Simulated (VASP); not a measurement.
# SiCl₂: screened Coulomb integrals of an active space by constrained RPA, by functional

SiCl₂, molecule in box, 3 atoms in the cell.

| Functional | Screened Coulomb integral, mean over all pairs of target states (eV) | Bare Coulomb integral, mean over all pairs (eV) | Screened exchange between different states, mean (eV) | Bare exchange between different states, mean (eV) |
|---|---|---|---|---|
| PBE | 6.84 | 8.51 | 0.57 | 0.98 |
| LDA | 6.83 | 8.50 | 0.56 | 0.97 |
| r2SCAN | 7.02 | 8.61 | 0.61 | 1.02 |
| PBE0 | 7.06 | 8.51 | 0.62 | 0.99 |

## Input of the first row

INCAR.step1:
```
SYSTEM = SiCl2
ALGO = Normal ; EDIFF = 1E-7
ENCUT = 350 ; GGA = PE
ISMEAR = -1 ; LASPH = .True.
LCHARG = .False. ; LWAVE = .True.
NELM = 150 ; PREC = Accurate
SIGMA = 0.02
```

INCAR.step2, as INCAR.step1 but for:
```
- NELM = 150
+ LOPTICS = .True.
+ NBANDS = 376
+ NELM = 40
+ NELMIN = 12
```

INCAR.step3:
```
SYSTEM = SiCl2
ALGO = CRPA ; ENCUT = 350
ENCUTGW = 80 ; GGA = PE
ISMEAR = -1 ; LASPH = .True.
LCHARG = .False. ; LOCALIZED_BASIS = BLOCH
LWAVE = .False. ; NBANDS = 376
NCRPA_BANDS = 9 10 ; NTARGET_STATES = 9 10
PREC = Accurate ; PRECFOCK = Fast
SIGMA = 0.02
```

KPOINTS:
```
k-points
0
Gamma
  1 1 1
```

POSCAR:
```
SiCl2
1.0
   10.2500000000      0.0000000000      0.0000000000
    0.0000000000     12.2000000000      0.0000000000
    0.0000000000      0.0000000000      9.7600000000
Cl Si
2 1
Direct
    0.5429951200      0.6310327900      0.5389344300
    0.5608000000      0.3689672100      0.5129098400
    0.4392000000      0.4987213100      0.4610655700
```

Commands (each step's output is kept before the next begins):
```
cat potpaw_PBE.64/Cl_GW/POTCAR potpaw_PBE.64/Si_GW/POTCAR > POTCAR
cp INCAR.step1 INCAR
mpirun -np 8 vasp_std > vasp.out
cp INCAR.step2 INCAR
mpirun -np 8 vasp_std > vasp.out
cp INCAR.step3 INCAR
mpirun -np 8 vasp_std > vasp.out
```

Changes of the last row against the first:
```
(all steps)
+ LHFCALC = True
+ AEXX = 0.25
```

VASP 6.6.1 took 51 s on 8 cores (AMD EPYC 9R45 (Zen 5)), a shared host.
